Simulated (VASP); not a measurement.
# Ga2SbAs (Cm) in VASP: single point with PBEsol

Aim: the single point of Ga2SbAs with PBEsol.

All numbers are computed with VASP 6.6.1; they aren't measurements. Logs are shortened: lines on timing, memory, paths and dates and some standing lists are left out, and cuts for length are marked.

## 1. The structure

It takes space group Cm (No. 8, monoclinic). The conventional cell has a = 13.777 Å, b = 4.154 Å, c = 7.195 Å, α = 90.00°, β = 100.02°, γ = 90.00°. Around Ga (site symmetry m) lie 2 As at 2.54 Å and 2 Sb at 2.54 Å. Ga (site symmetry m) is surrounded by 3 Sb at 2.54 Å and 1 As at 2.54 Å. Ga (site symmetry m) has 2 Sb at 2.54 Å and 2 As at 2.54 Å as nearest neighbours. Ga (site symmetry m) has 1 Sb at 2.54 Å and 3 As at 2.54 Å as nearest neighbours. Sb (site symmetry m) is surrounded by 4 Ga at 2.54 Å. Sb (site symmetry m) has 4 Ga at 2.54 Å as nearest neighbours. As (site symmetry m) has 4 Ga at 2.54 Å as nearest neighbours. As (site symmetry m) is surrounded by 4 Ga at 2.54 Å.

The cell comes from a database or a generator and needn't be the stable form of this composition.

## 2. Single point, PBEsol

INCAR

```
SYSTEM = Ga2SbAs
ALGO = Fast
EDIFF = 1E-7
ENCUT = 520
GGA = PS
ISIF = 2
ISMEAR = 0
LASPH = .True.
LCHARG = .True.
LELF = .True.
LREAL = .False.
LVHAR = .True.
LWAVE = .False.
NBANDS = 46
NELM = 100
PREC = Accurate
SIGMA = 0.1
```

KPOINTS

```
k-points
0
Gamma
  4 4 4
  0 0 0
```

POSCAR

```
Ga2SbAs
1.0
   -2.9372500000      2.9372500000      0.0000000000
   -2.9372500000     -5.8745000000      2.9372500000
    2.9372500000      2.9372500000      5.8745000000
Ga Sb As
4 2 2
Direct
    0.0000000000      0.0000000000      0.0000000000
    0.7500000000      0.5000000000      0.2500000000
    0.5000000000      0.0000000000      0.5000000000
    0.2500000000      0.5000000000      0.7500000000
    0.1875000000      0.3750000000      0.0625000000
    0.9375000000      0.8750000000      0.3125000000
    0.6875000000      0.3750000000      0.5625000000
    0.4375000000      0.8750000000      0.8125000000
```

Potentials or basis: VASP PAW PBE potentials, release 64 (Ga_d, Sb, As).

Started as:

```
$ cat potpaw_PBE.64/Ga_d/POTCAR potpaw_PBE.64/Sb/POTCAR potpaw_PBE.64/As/POTCAR > POTCAR
$ mpirun -np 1 vasp_std > vasp.out
```

OUTCAR:

```text
SYSTEM = Ga2SbAs
   EDIFF = 1E-7
   ENCUT = 520
   GGA = PS
   ISIF = 2
   ISMEAR = 0
   LASPH = .True.
   LREAL = .False.
   NELM = 100
   PREC = Accurate

 ion  position               nearest neighbor table
   1  0.000  0.000  0.000-   8 2.54   6 2.54   8 2.54   5 2.54
   2  0.750  0.500  0.250-   5 2.54   6 2.54   7 2.54   5 2.54
   3  0.500  0.000  0.500-   6 2.54   7 2.54   8 2.54   6 2.54
   4  0.250  0.500  0.750-   7 2.54   7 2.54   8 2.54   5 2.54
   5  0.188  0.375  0.062-   2 2.54   1 2.54   2 2.54   4 2.54
   6  0.938  0.875  0.312-   3 2.54   1 2.54   2 2.54   3 2.54
   7  0.688  0.375  0.562-   4 2.54   2 2.54   3 2.54   4 2.54
   8  0.438  0.875  0.812-   1 2.54   1 2.54   3 2.54   4 2.54

  LATTYP: Found a base centered monoclinic cell.
 ALAT       =    13.7769236905
 B/A-ratio  =     0.3015113446
 C/A-ratio  =     0.5222329679
 COS(beta)  =    -0.1740776560

  Lattice vectors:

 A1 = (  -5.8745000000,  -2.9372500000,   2.9372500000)
 A2 = (  -2.9372500000,  -5.8745000000,   2.9372500000)
 A3 = (   2.9372500000,   2.9372500000,   5.8745000000)

Analysis of symmetry for initial positions (statically):
=====================================================================
 Subroutine PRICEL returns:
 Original cell was already a primitive cell.

 Routine SETGRP: Setting up the symmetry group for a
 base centered monoclinic supercell.

 Subroutine GETGRP returns: Found  2 space group operations
 (whereof  2 operations were pure point group operations)
 out of a pool of  4 trial point group operations.

The static configuration has the point symmetry C_1h.

Analysis of symmetry for dynamics (positions and initial velocities):
=====================================================================
 Subroutine PRICEL returns:
 Original cell was already a primitive cell.

 Routine SETGRP: Setting up the symmetry group for a
 base centered monoclinic supercell.

 Subroutine GETGRP returns: Found  2 space group operations
 (whereof  2 operations were pure point group operations)
 out of a pool of  4 trial point group operations.

The dynamic configuration has the point symmetry C_1h.

 Subroutine INISYM returns: Found  2 space group operations
 (whereof  2 operations are pure point group operations),
 and found     1 'primitive' translations

[... 109 lines left out ...]
   IBRION =     -1    ionic relax: 0-MD 1-quasi-New 2-CG
   NFREE  =      0    steps in history (QN), initial steepest desc. (CG)
   ISIF   =      2    stress and relaxation
   ISYM   =      2    0-nonsym 1-usesym 2-fastsym
   POTIM  = 0.5000    time-step for ionic-motion
   TEBEG  =    0.0;   TEEND  =   0.0 temperature during run
   PSTRESS=    0.0 pullay stress
   NELECT =      72.0000    total number of electrons
   NUPDOWN=      -1.0000    fix difference up-down
   EMIN   =  10.00;   EMAX   =-10.00  energy-range for DOS
   EFERMI =   0.00;   METHOD = LEGACY
   ISMEAR =     0;   SIGMA  =   0.10  broadening in eV -4-tet -1-fermi 0-gaus
   EFERMI_NEDOS =   21; number of points for ismear=-14 and -15
   IALGO  =     68    algorithm
   IMIX   =      4    mixing-type and parameters
     AMIX     =   0.40;   BMIX     =  1.00
     AMIX_MAG =   1.60;   BMIX_MAG =  1.00
  volume/ion in A,a.u.               =      25.34       171.01
  Fermi-wavevector in a.u.,A,eV,Ry     =   1.159351  2.190855 18.287504  1.344094
  Thomas-Fermi vector in A             =   2.295944
   LORBIT       =      0    0 simple, 1 ext, 2 COOP (PROOUT), +10 PAW based schemes
   GGA     = PS    functional components
   LHFCALC =     F    Hartree Fock is set to
   AEXX    =    0.0000 exact exchange contribution
   IVDW    =     0    specifies the selected vdW correction
   LEPSILON=     F    determine dielectric tensor
   LRPA    =     F    only Hartree local field effects (RPA)
 non-spin polarized calculation
 RMM-DIIS sequential band-by-band and
 Gauss-broadening in eV      SIGMA  =   0.10
  energy-cutoff  :      520.00
  volume of cell :      202.73
 maximum number of plane-waves:      5492
 NGX is ok and might be reduce to    32
   NGX = 15   NGY = 27   NGZ = 27

 number of electron      71.9999957 magnetization

 Free energy of the ion-electron system (eV)
  ---------------------------------------------------
  ext. energy  EPLUGINS =         0.00000000
  ---------------------------------------------------
  free energy    TOTEN  =       -33.84852004 eV

  energy without entropy =      -33.84774482  energy(sigma->0) =      -33.84813243

 E-fermi :   4.5591     XC(G=0):  -9.5364

 val. band max:        4.4406859935   @ k =   0.0000   0.0000   0.0000
 cond. band min:       4.6557987843   @ k =   0.0000   0.0000   0.0000
 fundamental gap:      0.2151127908
 Fermi energy:         4.5590900009

 k-point     1 :       0.0000    0.0000    0.0000
  band No.  band energies     occupation
      1     -10.6326      2.00000
      2     -10.5990      2.00000
      3     -10.5821      2.00000
      4     -10.5656      2.00000
      5     -10.5579      2.00000
      6     -10.5321      2.00000
[... 1165 lines left out ...]
     45       8.6271      0.00000
     46       8.8697      0.00000

------------------------ aborting loop because EDIFF is reached ----------------------------------------

  FORCE on cell =-STRESS in cart. coord.  units (eV):
  Direction    XX          YY          ZZ          XY          YZ          ZX
  --------------------------------------------------------------------------------------
  -------------------------------------------------------------------------------------
  Total        1.8158499      1.8158499      0.9088470     -0.5443650     -0.0046047     -0.0046047
  in kB       14.3508555     14.3508555      7.1827153     -4.3021746     -0.0363918     -0.0363917
  external PRESSURE =      11.9614755 kB  Pullay stress =       0.0000000 kB

 VOLUME and BASIS-vectors are now :
 -----------------------------------------------------------------------------
  energy-cutoff  :      520.00
  volume of cell :      202.73
      direct lattice vectors                 reciprocal lattice vectors
    -2.937250000  2.937250000  0.000000000    -0.212784067  0.127670440  0.042556813
    -2.937250000 -5.874500000  2.937250000    -0.085113627 -0.085113627  0.085113627
     2.937250000  2.937250000  5.874500000     0.042556813  0.042556813  0.127670440

 POSITION                                       TOTAL-FORCE (eV/Angst)
 -----------------------------------------------------------------------------------
      0.00000      0.00000      0.00000        -0.006553     -0.006553     -1.307817
     -2.93725     -0.00000      2.93725         0.662704      0.662704      0.639841
      0.00000      2.93725      2.93725         0.001368      0.001368      1.291012
      0.00000      0.00000      5.87450        -0.679767     -0.679767     -0.652624
     -1.46863     -1.46863      1.46863         0.032314      0.032314     -0.008169
     -4.40587     -1.46863      4.40587         0.037590      0.037590      0.119596
     -1.46863      1.46863      4.40587        -0.021878     -0.021878      0.004303
     -1.46863     -1.46863      7.34313        -0.025778     -0.025778     -0.086142
 -----------------------------------------------------------------------------------
    total drift:                                0.000103      0.000101     -0.000211

  FREE ENERGIE OF THE ION-ELECTRON SYSTEM (eV)
  ---------------------------------------------------
  free  energy   TOTEN  =       -33.8485200412 eV

  energy  without entropy=      -33.8477448186  energy(sigma->0) =      -33.84813243
```

Run time: 2.6 min. Hardware: 1 thread of AMD EPYC 9R45 (Zen 5), shared host; peak memory 0.38 GiB.

What came out:

```
Free energy            : -33.8485 eV
Pressure               : 1.2 GPa
Largest force          : 1.308 eV/Å
Band gap on the k mesh : 0.22 eV, direct
```

Forces on the atoms (eV/Å):
```
Ga  -0.007 -0.007 -1.308
Ga   0.663  0.663  0.640
Ga   0.001  0.001  1.291
Ga  -0.680 -0.680 -0.653
Sb   0.032  0.032 -0.008
Sb   0.038  0.038  0.120
As  -0.022 -0.022  0.004
As  -0.026 -0.026 -0.086
```

Caveat: the PAW data sets were made with another functional, which shifts forces and pressure a little; spin-orbit coupling is left out, which moves the levels of the heavy elements. A k mesh can miss the band edges.
